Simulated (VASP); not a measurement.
## Rb: surface energy and work function by face

How do surface energy, work function and relaxation of Rb depend on the face?

Calculated with VASP 6.6.1; r2SCAN; plane waves and PAW (Rb_pv).

This is a report of a sequence of runs, with most program output left out.

### Step 1. Starting point

Symmetry: Im-3m, No. 229, cubic system. The conventional cell has a = 5.590 Å, b = 5.590 Å, c = 5.590 Å, α = 90.00°, β = 90.00°, γ = 90.00°. Rb has 8 Rb at 4.84 Å nearest.

### Step 2. The bulk reference, job relaxation, k-mesh 10×10×10

The bulk crystal is relaxed first, so that the slabs are cut at this functional's lattice.

INCAR reads:

```
SYSTEM = Rb
PREC = Accurate
ENCUT = 420
EDIFF = 1E-06
NELM = 120
ISMEAR = 1
SIGMA = 0.15
LREAL = .FALSE.
ALGO = Normal
METAGGA = R2SCAN
LASPH = .TRUE.
NBANDS = 9
LORBIT = 11
LWAVE = .FALSE.
LCHARG = .FALSE.
KPAR = 4
IBRION = 2
NSW = 30
ISIF = 3
EDIFFG = -0.01
POTIM = 0.4
```

POSCAR reads:

```
Rb
1.0
   -2.7950000000      2.7950000000      2.7950000000
    2.7950000000     -2.7950000000      2.7950000000
    2.7950000000      2.7950000000     -2.7950000000
Rb
1
Direct
    0.0000000000      0.0000000000      0.0000000000
```

KPOINTS reads:

```
Automatic mesh
0
Gamma
10 10 10
0 0 0
```

The projector-augmented-wave data sets are Rb_pv (PBE family, release 64).

The run is started by

```console
mpirun -np 4 vasp_std
```

Elapsed: 59 s, on 4 MPI ranks of Intel Xeon 6975P-C (Granite Rapids), shared host; peak memory 0.79 GiB.

This run has no spin polarisation. Its electron count is odd, so without a moment it is a metal by construction. The k-mesh is coarse for a metal. The PAW data sets were made with PBE, which is usual practice but a small mismatch for other functionals. After so large a change of volume the plane waves of the start cell no longer fit, so the final stress carries a basis-set error. The run keeps the 48 symmetry operations of its start, so it cannot find a distortion of lower symmetry.

Relaxation path:

```tsv
step	energy less that of the first step (eV)	largest force (eV/Å)	pressure (GPa)	volume (Å³)
1	0.0000	0.0000	0.26	87.34
2	-0.0021	0.0000	0.20	88.76
3	-0.0058	0.0000	0.05	93.13
4	-0.0062	0.0000	0.00	94.86
```

```tsv
conventional cell, symmetrised	before	after	change
a (Å)	5.590	5.746	+2.8 %
b (Å)	5.590	5.746	+2.8 %
c (Å)	5.590	5.746	+2.8 %
volume (Å³/atom)	87.34	94.86	+8.6 %
```

The relaxed structure:

```xyz
1
Lattice="-2.8730 2.8730 2.8730 2.8730 -2.8730 2.8730 2.8730 2.8730 -2.8730" Properties=species:S:1:pos:R:3 pbc="T T T"
Rb    0.0000    0.0000    0.0000
```

Numbers from this step:

| Property | Result |
| --- | --- |
| electronic steps | 44 |
| electrons | 7 |
| free energy (TOTEN) | -13.89 eV |
| energy at zero smearing | -13.89 eV |
| Fermi energy | -1.073 eV |
| metallic | yes |

The run ended after 4 ionic steps, 0.006 eV below its first step, once forces and stress met EDIFFG = -0.01.

Energy at zero smearing: -13.89378 eV.

### Step 3. The bulk reference, job self-consistent run, k-mesh 12×12×12

INCAR reads:

```
SYSTEM = Rb
PREC = Normal
ENCUT = 320
EDIFF = 1E-06
NELM = 120
ISMEAR = 1
SIGMA = 0.15
LREAL = .FALSE.
ALGO = Normal
METAGGA = R2SCAN
LASPH = .TRUE.
NBANDS = 9
LORBIT = 11
LWAVE = .FALSE.
LCHARG = .FALSE.
KPAR = 4
```

POSCAR reads:

```
Rb
1.0
   -2.8730456947      2.8730456947      2.8730456947
    2.8730456947     -2.8730456947      2.8730456947
    2.8730456947      2.8730456947     -2.8730456947
Rb
1
Direct
    0.0000000000      0.0000000000      0.0000000000
```

KPOINTS reads:

```
Automatic mesh
0
Gamma
12 12 12
0 0 0
```

The run is started by

```console
mpirun -np 4 vasp_std
```

Run time: 15 s. Hardware: 4 MPI ranks; peak memory 0.58 GiB; 55 s of CPU time.

This step gave:

```yaml
electronic_steps: 15
fermi_energy: -1.082 eV
```

Energy at zero smearing: -13.89415 eV.

The run ends at a pressure of 0.01 GPa.

### Step 4. Surface relaxation, 7 atoms, face Rb(110)

System of this step: Rb(110). The cell holds 7 atoms: 7 Rb. Cell: a = 5.746 Å, b = 4.976 Å, c = 39.379 Å, α = 90.0°, β = 90.0°, γ = 54.7°. It derives from Rb. 7 layers of bcc Rb, cut at this functional's lattice. Vacuum lies along c.

All atoms relax at the fixed cell.

INCAR reads:

```
SYSTEM = Rb
PREC = Normal
ENCUT = 320
EDIFF = 1E-05
NELM = 120
ISMEAR = 1
SIGMA = 0.15
LREAL = .FALSE.
ALGO = Normal
METAGGA = R2SCAN
LASPH = .TRUE.
NBANDS = 31
LORBIT = 11
LWAVE = .FALSE.
LCHARG = .FALSE.
KPAR = 4
IBRION = 2
NSW = 40
ISIF = 2
EDIFFG = -0.03
POTIM = 0.4
MAXMIX = 40
```

POSCAR reads:

```
Rb
1.0
    5.7460913894      0.0000000000      0.0000000000
    2.8730456947      4.0631001868      0.0000000000
    0.0000000000      0.0000000000     39.3786011206
Rb
7
Direct
    0.0000000000      0.0000000000      0.1904587700
    0.5000000000      0.0000000000      0.2936391800
    0.0000000000      0.0000000000      0.3968195900
    0.5000000000      0.0000000000      0.5000000000
    0.0000000000      0.0000000000      0.6031804100
    0.5000000000      0.0000000000      0.7063608200
    0.0000000000      0.0000000000      0.8095412300
```

KPOINTS reads:

```
Automatic mesh
0
Gamma
8 8 1
0 0 0
```

The run is started by

```console
mpirun -np 4 vasp_std
```

Elapsed: 3.3 min, on 4 MPI ranks; peak memory 2 GiB.

The run keeps the 8 symmetry operations of its start, so it cannot find a distortion of lower symmetry.

Hardly anything moved in the relaxation; the energy changed by under 0.2 meV an atom.

Numbers from this step:

```yaml
electronic_steps: 22
electrons: 49
free_energy_toten: -96.9881 eV
energy_at_zero_smearing: -96.9874 eV
fermi_energy: -1.322 eV
```

The start already met the threshold, so nothing moved, which says little where the restoring forces are soft.

### Step 5. Vacuum level and density of states, 7 atoms, face Rb(110)

A static run writes the electrostatic potential without exchange and correlation (LVHAR), which is flat in the vacuum and gives the level to count from. The dipole correction cancels the field that unlike faces would set up across the vacuum.

INCAR reads:

```
SYSTEM = Rb
PREC = Normal
ENCUT = 320
EDIFF = 1E-06
NELM = 120
ISMEAR = 1
SIGMA = 0.15
LREAL = .FALSE.
ALGO = Normal
METAGGA = R2SCAN
LASPH = .TRUE.
NBANDS = 31
LORBIT = 11
LWAVE = .FALSE.
LCHARG = .TRUE.
KPAR = 4
IDIPOL = 3
LDIPOL = .TRUE.
DIPOL = 0.5 0.5 0.5
LVHAR = .TRUE.
LVACPOTAV = .TRUE.
NEDOS = 1500
```

POSCAR is that of step 4.

KPOINTS is that of step 4.

The run is started by

```console
mpirun -np 4 vasp_std
```

The job ended after 4.2 min (4 MPI ranks; peak memory 2 GiB).

Numbers from this step:

| Property | Result |
| --- | --- |
| electronic steps | 24 |
| dipole moment | 0, 0, 0 e·Å |
| vacuum levels | 0.853, 0.853 eV |
| work functions of the upper and lower face | 2.175, 2.175 eV |

Zero at the Fermi level. The planar average of the electrostatic potential by height:

```tsv
height (Å)	planar average of the electrostatic potential (eV)
0	2.20
1	2.20
2	2.20
3	2.18
4	2.13
5	1.90
6	1.07
7	0.449
8	0.638
9	1.48
10	1.53
11	0.660
12	0.644
13	1.37
14	1.60
15	0.687
16	0.632
17	1.29
18	1.66
19	0.699
20	0.592
21	1.18
22	1.72
23	0.752
24	0.602
25	1.10
26	1.75
27	0.777
28	0.588
29	1.01
30	1.80
31	0.815
32	0.475
33	0.604
34	1.70
35	2.08
36	2.17
37	2.19
38	2.20
39	2.20
```

Density of states in the PAW spheres, an atom over height of the layer and energy from the Fermi level.

Values in states/eV, 22 rows by 7 columns, each cell a mean:
```
0.181 0.168 0.171 0.174 0.171 0.168 0.181
0.170 0.196 0.193 0.196 0.193 0.196 0.170
0.131 0.123 0.126 0.129 0.126 0.123 0.131
0.106 0.108 0.111 0.107 0.111 0.108 0.106
0.074 0.072 0.074 0.071 0.074 0.072 0.074
0.042 0.058 0.052 0.057 0.052 0.058 0.042
0.009 0.020 0.021 0.020 0.021 0.020 0.009
0.000 0.000 0.000 0.000 0.000 0.000 0.000
0.000 0.000 0.000 0.000 0.000 0.000 0.000
0.000 0.000 0.000 0.000 0.000 0.000 0.000
0.000 0.000 0.000 0.000 0.000 0.000 0.000
0.000 0.000 0.000 0.000 0.000 0.000 0.000
0.000 0.000 0.000 0.000 0.000 0.000 0.000
0.000 0.000 0.000 0.000 0.000 0.000 0.000
0.000 0.000 0.000 0.000 0.000 0.000 0.000
0.000 0.000 0.000 0.000 0.000 0.000 0.000
0.000 0.000 0.000 0.000 0.000 0.000 0.000
0.000 0.000 0.000 0.000 0.000 0.000 0.000
0.000 0.000 0.000 0.000 0.000 0.000 0.000
0.000 0.000 0.000 0.000 0.000 0.000 0.000
0.000 0.000 0.000 0.000 0.000 0.000 0.000
0.000 0.000 0.000 0.000 0.000 0.000 0.000
```
Columns: height of the layer (Å) from 7.5 to 31.9; rows upwards: energy from the Fermi level (eV) from -7.9 to 0.5.

Valence density in the ca plane at fractional y = 0.000, with atoms of Rb within 0.2 Å of it. It is the smooth field of the valence electrons, not physical close to the nuclei.

Ten even steps from '0' (0.0 e/Å³) to '9' (1.7 e/Å³), each cell a mean:
```
00000158984100000000000000014798620000000000
00000135652000000000000000002465310000000000
00000011210000000000000000000122100000000000
00000000000000000000000000000000000000000000
00000000000000000012210000000000000000000000
00000000000000000256531000000000000000000000
10000000000000001489852000000000000000000000
10000000000000001589962000000000000000000000
00000000000000001368741000000000000000000000
00000000000000000134320000000000000000000000
00000000000000000001000000000000000000000000
00000000100000000000000000000011000000000000
00000013431000000000000000001343200000000000
00000147864100000000000000003687510000000000
00000269985100000000000000014899620000000000
```
Columns run along c (16.0 Å, from fractional 0.53 to 0.94 of the cell), rows up along a (5.7 Å). Atoms in or near the plane, at fractional coordinates: Rb at (0.60, 0.00), Rb at (0.71, 0.50), Rb at (0.81, 0.00).

The map of layer states is cut here 0.5 eV above the Fermi level, so it leaves out the states above that.

The vacuum level lies 2.17 eV above the Fermi level at the upper face; both faces agree, as the slab has next to no dipole.

The program warns that it found no field-free vacuum at its default tolerance, so these levels carry more doubt.

On this mesh the fine structure of the density of states is sampling noise, and high empty states may be cut by the number of bands.

### Step 6. Relaxing the slab, 9 atoms, face Rb(100)

System of this step: Rb(100). The cell holds 9 atoms: 9 Rb. Its edges and angles: a = 5.746 Å, b = 5.746 Å, c = 37.984 Å, α = 90.0°, β = 90.0°, γ = 90.0°. It derives from Rb. 9 layers of bcc Rb, cut at this functional's lattice. Vacuum lies along c.

INCAR reads:

```
SYSTEM = Rb
PREC = Normal
ENCUT = 320
EDIFF = 1E-05
NELM = 120
ISMEAR = 1
SIGMA = 0.15
LREAL = .FALSE.
ALGO = Normal
METAGGA = R2SCAN
LASPH = .TRUE.
NBANDS = 40
LORBIT = 11
LWAVE = .FALSE.
LCHARG = .FALSE.
KPAR = 2
NCORE = 2
IBRION = 2
NSW = 40
ISIF = 2
EDIFFG = -0.03
POTIM = 0.4
MAXMIX = 40
```

POSCAR reads:

```
Rb
1.0
    5.7460913894      0.0000000000      0.0000000000
    0.0000000000      5.7460913894      0.0000000000
    0.0000000000      0.0000000000     37.9843655576
Rb
9
Direct
    0.0000000000      0.0000000000      0.1974496600
    0.5000000000      0.5000000000      0.2730872400
    0.0000000000      0.0000000000      0.3487248300
    0.5000000000      0.5000000000      0.4243624100
    0.0000000000      0.0000000000      0.5000000000
    0.5000000000      0.5000000000      0.5756375900
    0.0000000000      0.0000000000      0.6512751700
    0.5000000000      0.5000000000      0.7269127600
    0.0000000000      0.0000000000      0.8025503400
```

KPOINTS reads:

```
Automatic mesh
0
Gamma
5 5 1
0 0 0
```

The run is started by

```console
mpirun -np 4 vasp_std
```

Wall time 1.9 min (4 MPI ranks); peak memory 1.2 GiB; 7.5 min of CPU time.

The run keeps the 16 symmetry operations of its start, so it cannot find a distortion of lower symmetry.

Hardly anything moved in the relaxation; the energy changed by under 0.2 meV an atom.

This step gave:

- electronic steps: 22
- electrons: 63
- free energy (TOTEN): -124.6177 eV
- energy at zero smearing: -124.6185 eV

The start already met the threshold, so nothing moved, which says little where the restoring forces are soft.

### Step 7. Potential and states of the slab, 9 atoms, face Rb(100)

INCAR reads:

```
SYSTEM = Rb
PREC = Normal
ENCUT = 320
EDIFF = 1E-06
NELM = 120
ISMEAR = 1
SIGMA = 0.15
LREAL = .FALSE.
ALGO = Normal
METAGGA = R2SCAN
LASPH = .TRUE.
NBANDS = 40
LORBIT = 11
LWAVE = .FALSE.
LCHARG = .TRUE.
KPAR = 2
NCORE = 2
IDIPOL = 3
LDIPOL = .TRUE.
DIPOL = 0.5 0.5 0.5
LVHAR = .TRUE.
LVACPOTAV = .TRUE.
NEDOS = 1500
```

POSCAR is that of step 6.

KPOINTS is that of step 6.

The run is started by

```console
mpirun -np 4 vasp_std
```

The job ended after 2 min (4 MPI ranks; peak memory 1.3 GiB).

Numbers from this step:

| Item | Value |
| --- | --- |
| electronic steps | 24 |
| vacuum levels | 0.728, 0.728 eV |
| work functions of the upper and lower face | 2.050, 2.050 eV |

The planar average of the electrostatic potential oscillates, so the rows of the table below give means over windows of 1 Å about each position, cut where the curve ends. Its maxima inside the range that stand out by 2 % of the span (Å: eV): 10.2: 1.12, 13.5: 1.12, 16.1: 1.17, 19.0: 1.06, 21.9: 1.17, 24.5: 1.12, 27.8: 1.12. Its minima: 8.6: 0.918, 11.6: 0.885, 14.5: 0.988, 17.7: 0.917, 20.2: 0.917, 23.5: 0.988, 26.3: 0.885, 29.4: 0.918.

Zero at the Fermi level. The planar average of the electrostatic potential by height; means over each step:

```tsv
height (Å)	planar average of the electrostatic potential (eV)
0	2.06
1	2.06
2	2.06
3	2.05
4	2.01
5	1.86
6	1.33
7	0.964
8	0.960
9	0.955
10	1.10
11	1.01
12	0.912
13	1.08
14	1.06
15	1.03
16	1.15
17	1.02
18	0.958
19	1.05
20	0.956
21	1.02
22	1.15
23	1.03
24	1.06
25	1.08
26	0.910
27	1.01
28	1.09
29	0.953
30	0.961
31	0.964
32	1.34
33	1.86
34	2.01
35	2.05
36	2.06
37	2.06
```

Density of states in the PAW spheres, an atom over height of the layer and energy from the Fermi level.

Ten even steps from '0' (0.000 states/eV) to '9' (0.215 states/eV), each cell a mean:
```
898898898
799999997
544555445
466545664
232333232
122222221
001111100
000000000
000000000
000000000
000000000
000000000
000000000
000000000
000000000
000000000
000000000
000000000
000000000
000000000
000000000
000000000
```
Columns: height of the layer (Å) from 7.5 to 30.5; rows upwards: energy from the Fermi level (eV) from -7.9 to 0.5.

(Continued in part 2 of 2.)

[Lines on the potential files, build, host, timing and source positions are cut from VASP's logs without a mark.]

[Logs are printed without paths, hosts, clocks, repeated set-up lines and the standing remarks that a program may print on its own settings, such as how far it seeks lower states.]

[Hosts, paths, dates, database ids (printed as entryN), source tags and the programs' standing remarks are cut or masked in the printed files.]

[Runs that stopped without an error message from VASP are left out.]

[In band tables of VASP the shares of atoms and orbitals are scaled to a sum of 1 inside the atoms' spheres.]
